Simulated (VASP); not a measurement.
Consider the following.

```xyz
2
Lattice="2.8800 0.0000 0.0000 0.0000 2.8800 0.0000 0.0000 0.0000 2.8800" Properties=species:S:1:pos:R:3 pbc="T T T"
Ga     1.4374     1.4659     1.4015
Co     0.0026    -0.0259     0.0385
```

Level of theory: PBE GGA, VASP's PBE PAW potentials (set 64) (plane waves; VASP). Settings: 300 eV cut-off, 9×9×9 Γ-centred mesh shifted by (0.5, 0.5, 0.5), Gaussian smearing of 0.10 eV, potentials Ga_d Co.

At this cut-off the stress carries a Pulay error, which pulls relaxed volumes low.

### Question
What does the run give for the energy per atom (σ→0), pressure, largest force, band gap (on the k-mesh) with the smallest direct gap where there is one?

### Answer

| Property | Value |
|---|---|
| band gap (on the k-mesh) | none (metal, semimetal or under 0.01 eV) |
| energy per atom (σ→0) | -5230 meV/atom |
| pressure | 1.05 GPa |
| largest force | 0.586 eV/Å |

The structure is a typed CoGa crystal. The cell was not relaxed at this level, atoms are displaced from their ideal sites. The run is not spin-polarised, so no magnetic state was tried.
